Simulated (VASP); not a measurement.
A cell of Zr (hcp) near equilibrium:

```
CELL_PARAMETERS angstrom
      1.61445    -2.79630     0.00000
      1.61445     2.79630     0.00000
      0.00000     0.00000     5.17331
ATOMIC_POSITIONS crystal
  Zr 0.33333 0.66667 0.25000
  Zr 0.66667 0.33333 0.75000
```

Calculation: PBE GGA, VASP's PBE PAW potentials (set 64) (plane waves; VASP).

| run | ΔE (meV/atom) | σxx | σyy | σzz | largest shear component, with its sign (GPa) | largest force (eV/Å) |
|---|---|---|---|---|---|---|
| as it is | 0.0 | 0.37 | 0.37 | -0.01 | 0.00 | 0.000 |
| after one change | 3.1 | -0.77 | -2.59 | -1.29 | 0.00 | 0.035 |
Stress is in GPa, positive when the cell is compressed.

Task: Which change was made?
(A) uniaxial strain of -1.0 % along x
(B) atom 1 (Zr) moved by 0.025 Å along y
(C) atom 1 (Zr) moved by 0.025 Å along x
(D) uniaxial strain of +2.0 % along y

Result: D, uniaxial strain of +2.0 % along y

The compound is Zr in the hcp structure.
